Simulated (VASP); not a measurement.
VASP runs on Eu (space group Im-3m) share one base input (PBE GGA, plane waves, VASP's PBE PAW potentials (set 64)) and change the settings named in each case.

**POSCAR**
```
Eu
1.0
 -2.2040850000   2.2040850000   2.2040850000
  2.2040850000  -2.2040850000   2.2040850000
  2.2040850000   2.2040850000  -2.2040850000
Eu
1
Cart
  0.0000000000   0.0000000000   0.0000000000
```

### INCAR
```
SYSTEM = Eu
PREC = Accurate
ENCUT = 300
EDIFF = 1E-6
NELM = 100
ALGO = Normal
LREAL = .FALSE.
LASPH = .TRUE.
ISMEAR = 0
SIGMA = 0.272
GGA = PE
LMAXMIX = 6
LWAVE = .FALSE.
LCHARG = .FALSE.
ISIF = 2
ISPIN = 2
LORBIT = 11
```

**KPOINTS**
```
Automatic mesh
0
Gamma
9 9 9
0 0 0
```

POTCAR, in this order: Eu (PBE.64 set). Program: vasp_std. The INCAR's line for the spin-polarised start is left out here.

```tsv
change	E(σ→0) (eV/atom)	pressure (GPa)	moment (μB)	−TS (eV)
base run	-11.3670	-2.31	7.30	-0.0810
KPOINTS 1×1×1 Γ-centred mesh	-15.4266	4.69	7.00	-0.0019
KPOINTS 2×2×2 Γ-centred mesh	-11.9749	-9.71	6.80	-0.1009
KPOINTS 3×3×3 Γ-centred mesh	-11.3237	-2.27	7.98	-0.0937
KPOINTS 4×4×4 Γ-centred mesh	(withheld)	(withheld)	(withheld)	(withheld)
KPOINTS 5×5×5 Γ-centred mesh	-11.3752	-2.38	7.24	-0.0695
KPOINTS 6×6×6 Γ-centred mesh	-11.3707	-2.25	7.36	-0.0799
KPOINTS 7×7×7 Γ-centred mesh	-11.3646	-2.24	7.34	-0.0842
KPOINTS 10×10×10 Γ-centred mesh	-11.3674	-2.33	7.32	-0.0807
KPOINTS 12×12×12 Γ-centred mesh	-11.3669	-2.30	7.32	-0.0815
KPOINTS 14×14×14 Γ-centred mesh	-11.3671	-2.27	7.31	-0.0814
KPOINTS 17×17×17 Γ-centred mesh	-11.3671	-2.28	7.31	-0.0811
KPOINTS 21×21×21 Γ-centred mesh	-11.3671	-2.29	7.31	-0.0812
```

### Question
Some entries are withheld; supply them.

### Answer

- KPOINTS 4×4×4 Γ-centred mesh, E(σ→0) (eV/atom): -11.3686
- KPOINTS 4×4×4 Γ-centred mesh, pressure (GPa): -1.76
- KPOINTS 4×4×4 Γ-centred mesh, moment (μB): 7.27
- KPOINTS 4×4×4 Γ-centred mesh, −TS (eV): -0.0831

Energies of different potentials or functionals have different zeros. At this cut-off the stress carries a Pulay error, which pulls relaxed volumes low. The run has a spin-polarised start.

The structure comes from a computed database's Eu entry; how it stands against other phases isn't given here. The cell was not relaxed at this level, and it may have been scaled. The spin order is ferromagnetic, the only order of full-sized moments that a one-atom cell can hold; real Eu orders as a spin helix at low temperature, which was not tried.
